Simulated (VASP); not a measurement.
Consider the following.

```yaml
crystal:
  lattice:
    - [0.00000, 3.00500, 3.00500]
    - [3.00500, 0.00000, 3.00500]
    - [3.00500, 3.00500, 0.00000]
  atoms:
    - { symbol: Cs, position: [0.00000, 0.00000, 0.00000] }
    - { symbol: F, position: [0.50000, 0.50000, 0.50000] }
```

Computed with G0W0 on PBE orbitals, VASP's PBE PAW potentials (set 64) (plane waves; VASP). Numerical set-up: PREC = Normal, 500 eV cut-off, 4×4×4 Γ-centred mesh, Gaussian smearing of 0.010 eV, potentials Cs_sv_GW F_GW_new.

The mesh is coarse and the basis finite, so the quasiparticle values are not converged.

NBANDS = 64, ENCUTGW = 150 eV, NOMEGA = 64. The PBE levels (eV) that the step starts from are:

```csv
state,KS energy,filling
"k1 (0.00, 0.00, 0.00), band 5",-4.81,2
"k1 (0.00, 0.00, 0.00), band 6",-0.25,2
"k1 (0.00, 0.00, 0.00), band 7",-0.25,2
"k1 (0.00, 0.00, 0.00), band 8",-0.25,2
"k1 (0.00, 0.00, 0.00), band 9",5.58,0
"k1 (0.00, 0.00, 0.00), band 10",8.26,0
"k1 (0.00, 0.00, 0.00), band 11",8.26,0
"k1 (0.00, 0.00, 0.00), band 12",8.26,0
"k5 (0.50, 0.25, 0.00), band 5",-5.11,2
"k5 (0.50, 0.25, 0.00), band 6",-0.39,2
"k5 (0.50, 0.25, 0.00), band 7",-0.35,2
"k5 (0.50, 0.25, 0.00), band 8",-0.24,2
"k5 (0.50, 0.25, 0.00), band 9",6.87,0
"k5 (0.50, 0.25, 0.00), band 10",8.65,0
"k5 (0.50, 0.25, 0.00), band 11",9.19,0
"k5 (0.50, 0.25, 0.00), band 12",10.49,0
"k8 (-0.25, 0.50, 0.25), band 5",-5.07,2
"k8 (-0.25, 0.50, 0.25), band 6",-0.63,2
"k8 (-0.25, 0.50, 0.25), band 7",0.01,2
"k8 (-0.25, 0.50, 0.25), band 8",0.01,2
"k8 (-0.25, 0.50, 0.25), band 9",7.76,0
"k8 (-0.25, 0.50, 0.25), band 10",7.76,0
"k8 (-0.25, 0.50, 0.25), band 11",8.83,0
"k8 (-0.25, 0.50, 0.25), band 12",10.99,0
```

Task: Give the quasiparticle energies and renormalisation factors Z.

Result: 
```
state                            QP energy (eV)     Z
-------------------------------  --------------  ----
k1 (0.00, 0.00, 0.00), band 5             -6.81  0.83
k1 (0.00, 0.00, 0.00), band 6             -1.87  0.75
k1 (0.00, 0.00, 0.00), band 7             -1.87  0.75
k1 (0.00, 0.00, 0.00), band 8             -1.87  0.75
k1 (0.00, 0.00, 0.00), band 9              6.56  0.87
k1 (0.00, 0.00, 0.00), band 10             9.78  0.87
k1 (0.00, 0.00, 0.00), band 11             9.78  0.87
k1 (0.00, 0.00, 0.00), band 12             9.78  0.87
k5 (0.50, 0.25, 0.00), band 5             -7.16  0.82
k5 (0.50, 0.25, 0.00), band 6             -2.05  0.75
k5 (0.50, 0.25, 0.00), band 7             -1.99  0.75
k5 (0.50, 0.25, 0.00), band 8             -1.86  0.76
k5 (0.50, 0.25, 0.00), band 9              8.10  0.87
k5 (0.50, 0.25, 0.00), band 10            10.00  0.86
k5 (0.50, 0.25, 0.00), band 11            10.92  0.86
k5 (0.50, 0.25, 0.00), band 12            12.43  0.85
k8 (-0.25, 0.50, 0.25), band 5            -7.12  0.83
k8 (-0.25, 0.50, 0.25), band 6            -2.33  0.75
k8 (-0.25, 0.50, 0.25), band 7            -1.56  0.76
k8 (-0.25, 0.50, 0.25), band 8            -1.56  0.76
k8 (-0.25, 0.50, 0.25), band 9             9.05  0.86
k8 (-0.25, 0.50, 0.25), band 10            9.05  0.86
k8 (-0.25, 0.50, 0.25), band 11           10.53  0.86
k8 (-0.25, 0.50, 0.25), band 12           12.95  0.84
```
On the mesh the gap opens from 5.47 to 7.99 eV.

The compound is CsF in the rock salt structure. The cell was not relaxed at this level. The k-mesh is coarse (spacing up to 0.45 per Å, 2π included), so the numbers may not be converged in it.
